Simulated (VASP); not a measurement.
Computed with LDA (Ceperley-Alder, Perdew-Zunger) with spin-orbit coupling, VASP's LDA PAW potentials (set 64) (plane waves; VASP).

A VASP calculation is set up with these files.

**KPOINTS**
```
Automatic
0
gamma
6 6 3
```

**POSCAR**
```
MgSe
13.4376670
  0.3100835489   0.0000000000   0.0000000000
 -0.1550417745   0.2685402120   0.0000000000
  0.0000000000   0.0000000000   0.5000000013
Mg Se
2 2
Cart
  0.1550419295   0.0895133145   0.2491249081
 -0.0000001550   0.1790268975   0.4991249087
  0.1550419295   0.0895133145   0.4383750938
 -0.0000001550   0.1790268975   0.1883750931
```

**KPOINTS_OPT**
```
k-points along high-symmetry lines
5
Line-mode
Reciprocal
  0.000000   0.000000   0.000000 ! GAMMA
  0.500000   0.000000   0.000000 ! M

  0.500000   0.000000   0.000000 ! M
  0.333333   0.333333   0.000000 ! K

  0.333333   0.333333   0.000000 ! K
  0.000000   0.000000   0.000000 ! GAMMA

  0.000000   0.000000   0.000000 ! GAMMA
  0.000000   0.000000   0.500000 ! A

  0.000000   0.000000   0.500000 ! A
  0.500000   0.000000   0.500000 ! L

  0.500000   0.000000   0.500000 ! L
  0.333333   0.333333   0.500000 ! H

  0.333333   0.333333   0.500000 ! H
  0.000000   0.000000   0.500000 ! A

  0.500000   0.000000   0.500000 ! L
  0.500000   0.000000   0.000000 ! M

  0.333333   0.333333   0.500000 ! H
  0.333333   0.333333   0.000000 ! K
```

### INCAR
```
SIGMA = 0.05
ALGO = Normal   ! blocked Davidson
MAGMOM = 0 0 0 0 0 0 0 0 0 0 0 0
SYSTEM = MgSe
LMAXMIX = 4
GGA_COMPAT = .FALSE.
ISMEAR = 0
LCHARG = .FALSE.
LASPH = .TRUE.
LREAL = .FALSE.
EDIFF = 1E-6
NELM = 100   ! most electronic steps
PREC = Accurate
LSORBIT = .TRUE.
LWAVE = .FALSE.
ENCUT = 400   ! plane-wave cut-off (eV)
```

POTCAR, in this order: Mg Se (LDA.64 set). Program: vasp_ncl.

Q: Predict the energy per atom (σ→0), band gap (over mesh and band path).

A: 
```
Quantity                                     Value
----------------------------------  --------------
energy per atom (σ→0)               -4.249 eV/atom
band gap (over mesh and band path)         2.47 eV
```

File OSZICAR:
```
...
DAV:  10    -0.169978130072E+02    0.20140E-05   -0.80691E-06  1272   0.242E-02    0.136E-01
DAV:  11    -0.169978682468E+02   -0.55240E-04   -0.13021E-04  1104   0.613E-02    0.262E-02
DAV:  12    -0.169978700036E+02   -0.17567E-05   -0.39156E-06  1216   0.147E-02    0.156E-02
DAV:  13    -0.169978695997E+02    0.40390E-06   -0.46392E-07   704   0.388E-03
   1 F= -.16997870E+02 E0= -.16997870E+02  d E =-.841449E-15  mag=    -0.0000    -0.0000    -0.0000
       N       E                     dE             ncg
       N       E                     dE             ncg
       N       E                     dE             ncg
```

The structure comes from a computed database's MgSe entry (P6_3mc); how it stands against other phases isn't given here. It was relaxed first.
